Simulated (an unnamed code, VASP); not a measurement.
## Cross-check of TiS2 between VASP and the unnamed code

Wanted: the spread between two codes on one cell, functional and k mesh. The cell is taken from a series of runs on this material, whose earlier steps may have relaxed, scaled, displaced or heated it; both programs get it as it stands.

Main program and level: unnamed code; plane waves, with VASP 6.6.1 beside it; LDA.

**1. The starting structure**

The cell holds 3 atoms: 1 Ti and 2 S. Cell: a = 3.320 Å, b = 3.320 Å, c = 29.504 Å, α = 90.0°, β = 90.0°, γ = 120.0°. Vacuum lies along c.

**2. The unnamed code: zone-centre phonons, LDA**

The unnamed code runs on its PAW soft_1 files.

Second derivatives magnify differences that forces hide, and they need a tight electronic threshold.

File input.yaml:

```yaml
crystal:
  lattice:
    - [3.3200996716, 0.0, 0.0]
    - [-1.6600498358, 2.8752906586, 0.0]
    - [0.0, 0.0, 29.504]
  atoms:
    - { symbol: Ti, position: [0.0, 0.0, 0.3389370933] }
    - { symbol: S, position: [0.3333333333, 0.6666666667, 0.3869074204] }
    - { symbol: S, position: [0.6666666667, 0.3333333333, 0.2909667662] }
  periodic: [true, true, false]
kpoints:
  mp_grid: { grid: [15, 15, 1] }
hamiltonian:
  xc: lda
  pseudopotentials: { kind: paw, paw: { folder: soft_1 }, xc_functional: pbe }
scf:
  occupations: { method: methfessel_paxton, width: 0.2 }
output:
  eigenvalues: true
phonons:
  method: dfpt
```

Started as:

```sh
> dft run input.yaml --threads 4 --pin off --max-ram 16384MiB --backend cpu --events-out ev --progress --plain --runs-dir out
```

Numbers of over 12 decimals in the logs are rounded to 6 here.

Output:

```text
Warning: crystal.symmetry: narrowed to the stabiliser of the run's FFT grids — unitary ops 12 → 6. A phonons.method: dfpt run fills in the rows of the dynamical matrix that it does not solve by its symmetry operations, which is exact only for operations that map its FFT grids onto themselves: filled in by any other, the frequencies could depend on the order in which like atoms are typed, or, by more than the grids' own error, on where the crystal sits among the grids' points. Excluded: 6 operations. The run can therefore solve more perturbations, solve them on more k-points, or both, and cost more. [rest of the remark cut]
Engine: dft, aarch64-unknown-linux-gnu
Pseudopotentials: kind: paw
Pseudopotential: Ti, paw, valence charge 12, recommended cutoff 420 eV (normal), soft_1/Ti.paw
Pseudopotential: S, paw, valence charge 6, recommended cutoff 420 eV (normal), soft_1/S.paw
Functional definition: SPW92
  exchange = slater_x
  correlation = pw_c
Crystal: 3 atoms, lattice volume = 281.653 Å³
Basis set: ecut = 420 eV, 5583 PW (Γ), exchange–correlation on 48×48×400 points (8 copies of the dense FFT grid, shifted against one another)
Bands: 16, of which v1, the nominal top of the filled ones, is band 12 counted from 1 (11 counted from 0)
Symmetry: 12 space group operations
k-points: 64 of 225 (irreducible under 2 space group operations, time reversal used)
Non-local potential: Ti, projectors of the file, l = 0: 3, l = 1: 2, l = 2: 3, l = 3: 1
Non-local potential: S, projectors of the file, l = 0: 2, l = 1: 2, l = 2: 1
PAW form: soft (Blöchl's): semilocal exchange-correlation on the pseudo side does not see the compensation charge
PAW frozen core: Ti, regenerated for the run's functional, and the local potential with it (the file was generated under x = pbe(κ = 0.804, μ = 0.219515), c = pbe(β = 0.066725))
PAW frozen core: S, regenerated for the run's functional, and the local potential with it (the file was generated under x = pbe(κ = 0.804, μ = 0.219515), c = pbe(β = 0.066725))
PAW one-centre angular grid: Ti, 590 points (default); XC on 64 Gauss nodes
PAW one-centre angular grid: S, 110 points (default); XC on 64 Gauss nodes
Initial density: superposition of atomic densities (neutral atoms: chi_scale 0, normalization atom)
Initial wavefunctions: pseudopotential atomic-orbital guess
Functional: x = slater, c = lda
SCF iter   1: F=—  HF=-4194.246704 eV  |F-HF|=—  |Δ(HF+E_count)|=         —  Δρ=2.96e-2  dr2=3.15e0  ethr=3.10e-3  ⟨swp⟩=15.9  Hψ=10573  notcnv=0
preconditioner: auto → LDOS  [insulator: Δε(μ)=0.562 eV  Ē_g=7.863 eV  σ=0.200 eV  W_gap=0.87  n_scr=16 (ndim 8)  ℏωp=8.9 eV  f_vac=0.762  D(μ)=0.15/eV (n_scr^D=2)  ε∞_Penn≈2.3  β→1.0]
SCF iter   2: F=—  HF=-4197.375459 eV  |F-HF|=—  |Δ(HF+E_count)|=    3.13e0  S|Δr|=    0.00e0  Δρ=1.02e-1  dr2=4.17e1  ethr=3.10e-3  ⟨swp⟩=5.5  Hψ=3916  notcnv=0  recentre
SCF iter   3: F=—  HF=-4193.477072 eV  |F-HF|=—  |Δ(HF+E_count)|=    3.90e0  S|Δr|=    0.00e0  Δρ=1.41e-2  dr2=7.02e-1  ethr=3.10e-3  ⟨swp⟩=5.1  Hψ=3740  notcnv=0
SCF iter   4: F=—  HF=-4193.317879 eV  |F-HF|=—  |Δ(HF+E_count)|=   1.59e-1  S|Δr|=    0.00e0  Δρ=3.34e-3  dr2=3.56e-2  ethr=2.92e-3  ⟨swp⟩=3.1  Hψ=2155  notcnv=0
SCF iter   5: F=—  HF=-4193.312534 eV  |F-HF|=—  |Δ(HF+E_count)|=   5.34e-3  S|Δr|=    0.00e0  Δρ=6.18e-4  dr2=2.02e-3  ethr=1.48e-4  ⟨swp⟩=3.4  Hψ=2403  notcnv=0
SCF iter   6: F=—  HF=-4193.312288 eV  |F-HF|=—  |Δ(HF+E_count)|=   2.46e-4  S|Δr|=    0.00e0  Δρ=2.21e-4  dr2=2.24e-4  ethr=8.40e-6  ⟨swp⟩=2.2  Hψ=1564  notcnv=0
SCF iter   7: F=—  HF=-4193.312267 eV  |F-HF|=—  |Δ(HF+E_count)|=   2.19e-5  S|Δr|=    0.00e0  Δρ=5.15e-5  dr2=5.69e-6  ethr=9.31e-7  ⟨swp⟩=3.1  Hψ=1843  notcnv=0
SCF iter   8: F=—  HF=-4193.312266 eV  |F-HF|=—  |Δ(HF+E_count)|=   2.65e-7  S|Δr|=    0.00e0  Δρ=1.77e-5  dr2=7.30e-7  ethr=2.37e-8  ⟨swp⟩=2.9  Hψ=2158  notcnv=0
SCF iter   9: F=—  HF=-4193.312176 eV  |F-HF|=—  |Δ(HF+E_count)|=   9.05e-5  S|Δr|=    0.00e0  Δρ=5.03e-6  dr2=5.52e-8  ethr=3.04e-9  ⟨swp⟩=3.5  Hψ=2405  notcnv=0
SCF iter  10: F=—  HF=-4193.312176 eV  |F-HF|=—  |Δ(HF+E_count)|=   1.62e-8  S|Δr|=    0.00e0  Δρ=6.01e-7  dr2=9.01e-10  ethr=2.30e-10  ⟨swp⟩=2.6  Hψ=2006  notcnv=0
SCF iter  11: F=—  HF=-4193.312176 eV  |F-HF|=—  |Δ(HF+E_count)|=   1.49e-9  S|Δr|=    0.00e0  Δρ=2.08e-7  dr2=1.02e-10  ethr=3.76e-12  ⟨swp⟩=4.1  Hψ=2638  notcnv=0
SCF iter  12: F=-4193.312176 eV  HF=-4193.312176 eV  |F-HF|=3.91e-11  |Δ(HF+E_count)|=  8.19e-11  S|Δr|=    0.00e0  Δρ=8.53e-9  dr2=2.35e-13  ethr=1.00e-12  ⟨swp⟩=12.8  Hψ=9758  notcnv=0
SCF 1 converged in 12 iterations: F = -4193.312176 eV  dr2 = 2.35e-13
  greatest PAW one-centre occupation: 0.998 electrons in one spin orbital (limit 2), on the Ti atom at site 0 (counted from 0), in its partial waves of l = 0
DFPT response loops at Γ: preconditioner auto → none (partly filled bands, converged f_vac=0.771); β = 0.50; Broyden in place of MSR1
SCF converged after 12 iterations
Stability not checked: this state was not tested for a lower state beside it, because cold or Methfessel-Paxton smearing, or corrected tetrahedra, fill the levels in a way that the test cannot read (fill_not_monotonic; see scf.lower_state_search)
Free energy (F): -4193.312176 eV
Harris-Foulkes:  -4193.312176 eV  (|F-HF|=3.91e-11)
Internal energy: -4193.313910 eV  (E = F + TS)
E sigma→0 (E₀):  -4193.312609 eV
Entropy (-TS):   0.001734 eV (0.578 meV/atom)
Fermi energy:    -5.946909 eV
Step filling:    the computed levels leave a gap of 0.0000 eV = 0.0 smearing widths at the electron count; against every level under it full and every level over it empty, smearing changes F+E_penalty+E_count by -0.091 meV and its σ→0 estimate by -0.525 meV
--- Per-component energies (eV) ---
  E_band       = -540.692509
  E_kinetic    = 492.979791
  E_local      = -34471.253601  (includes V_loc(G=0)·N_el)
  E_nonlocal   = 135.017811
  E_hartree    = 16904.005269
  E_xc         = -292.283809
  E_vxc        = -311.878782  (∫ρ·V_xc dr)
  E_paw        = -2146.629255  (= ΣΔE_a)
  E_vpaw       = -193.568176  (= ΣTr[D̂ρ^β])
  E_aug_tail   = -0.000077  (compensation charges beyond the density's cutoff)
  E_ewald      = 15184.217614
  E_core_change = 0.632346  (= ΣΔE_core)
  E_smearing   = 0.001734  (= −TS)
  E_closure    = 0.000000  (closes the sum)
  Σ components = -4193.312176   (vs F -4193.312176, Δ=0.00e0)
--- Band table (eV; the first three rows and the last of 64) ---
  k-point 0: bands = [... 8 lower, -8.6675, -7.4667, -5.6720, -5.6720, -5.4209, -5.4209, -4.8473, -1.9603]
  k-point 1: bands = [... 8 lower, -8.6460, -7.2860, -6.2736, -6.0574, -5.2334, -5.0462, -4.7009, -2.1941]
  k-point 2: bands = [... 8 lower, -8.5913, -7.2119, -6.9984, -6.5025, -5.2678, -4.6410, -4.4287, -2.6172]
  k-point 63: bands = [... 8 lower, -8.9744, -8.8370, -8.5687, -7.6278, -4.9178, -4.3540, -3.9445, -2.9196]
--- Phonons (Γ-DFPT): 6 representative perturbations + reference, on 64 of 225 k-points (Σ response iterations 31) ---
  ASR residual: 7.394e-5 → 0.000e0 eV/Å²; symmetrization residual: 2.651e-5 eV/Å²
  The last average, over the group as it would stand without the narrowing to the FFT grids, took up to 1.114e-6 eV/Å² of the zone centre's force constants
  ASR residual per site (eV/Å²): 7.39e-5 3.67e-5 3.73e-5
  Γ frequencies (cm⁻¹): 0.00 0.00 0.00 179.04 179.04 246.38 246.38 333.17 389.23
  non-analytic LO–TO correction: not included (Born effective charges unavailable; polar crystals: no LO–TO splitting at Γ)
```

Run time: 67 s. Hardware: 4 threads of Arm Neoverse V1, shared host; peak memory 1.3 GiB.

Reading the cycles: dr2 is the Hartree energy of the density residual (eV), the measure of convergence; HF is the Harris–Foulkes estimate of the energy, which meets the free energy F at convergence.

[end of part 1 of 2]

[Lines on the potential files, build, host, timing and source positions are cut from VASP's logs without a mark.]

[Logs are printed without paths, hosts, clocks, repeated set-up lines and the standing remarks that a program may print on its own settings, such as how far it seeks lower states.]

[Hosts, paths, dates, database ids (printed as entryN), source tags and the programs' standing remarks are cut or masked in the printed files.]

[VASP runs that did not converge can be left out without a line of their own.]
